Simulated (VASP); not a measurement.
All values below come from B3LYP hybrid, VASP's PBE PAW potentials (set 64) (plane waves; VASP).

VASP input:

### INCAR
```
SYSTEM  =  LiI
PREC  =  Accurate; ENCUT  =  400; LREAL  =  .FALSE.
LASPH  =  .TRUE.; ISYM  =  3
EDIFF  =  1E-6; NELM  =  100; ALGO  =  Normal
LMAXMIX  =  4
ISMEAR  =  0; SIGMA  =  0.01
GGA  =  B3; AGGAC  =  0.81; AGGAX  =  0.72
ALDAC  =  0.19; LHFCALC  =  .TRUE.; AEXX  =  0.2
HFRCUT  =  -1; PRECFOCK  =  Fast
ISIF  =  2
LWAVE  =  .FALSE.; LCHARG  =  .FALSE.
```

File KPOINTS:
```
Automatic mesh
0
Gamma
3 3 3
0 0 0
```

File POSCAR:
```
LiI
1
    0.0000000000     3.0143150000     3.0143150000
    3.0143150000     0.0000000000     3.0143150000
    3.0143150000     3.0143150000     0.0000000000
Li I
1 1
Direct
  0.0000000000   0.0000000000   0.0000000000
  0.5000000000   0.5000000000   0.5000000000
```

POTCAR, in this order: Li_sv I (PBE.64 set). Program: vasp_std.

Gaps are read on the run's mesh, which can miss a band edge. Unless said otherwise, spin-orbit coupling is left out, though it shifts the bands of the heavy elements here.

**Question.** Predict the energy per atom (σ→0), band gap (on the k-mesh).

**Answer.** 
```json
{
 "energy per atom (σ→0)": "-3.237 eV/atom",
 "band gap (on the k-mesh)": "5.91 eV"
}
```

**OSZICAR**
```
...
DAV:  12    -0.647479594884E+01   -0.27844E-04   -0.27666E-05    74   0.443E-02    0.132E-01
DAV:  13    -0.647481198326E+01   -0.16034E-04   -0.12002E-05    99   0.290E-02    0.704E-02
DAV:  14    -0.647482071451E+01   -0.87312E-05   -0.44838E-06    98   0.176E-02    0.379E-02
DAV:  15    -0.647482514317E+01   -0.44287E-05   -0.16945E-06    82   0.116E-02    0.210E-02
DAV:  16    -0.647482740452E+01   -0.22613E-05   -0.85567E-07    80   0.758E-03    0.113E-02
DAV:  17    -0.647482849935E+01   -0.10948E-05   -0.26835E-07    39   0.469E-03    0.657E-03
DAV:  18    -0.647482903118E+01   -0.53183E-06   -0.16795E-07    39   0.379E-03
   1 F= -.64748290E+01 E0= -.64748290E+01  d E =-.394119E-40
```

The structure comes from a computed database's LiI entry; how it stands against other phases isn't given here. The cell was not relaxed at this level. The k-mesh is coarse (spacing up to 0.60 per Å, 2π included), so the numbers may not be converged in it. The run is one of a series of settings (AEXX = 0.2, AGGAC = 0.81, AGGAX = 0.72, ALDAC = 0.19, GGA = B3, HFRCUT = -1, ISYM = 3, LHFCALC = .TRUE., PRECFOCK = Fast, KPOINTS 3×3×3 Γ-centred mesh, POTCAR Li_sv I (PBE.64 set) against the base run), some of them coarse on purpose.
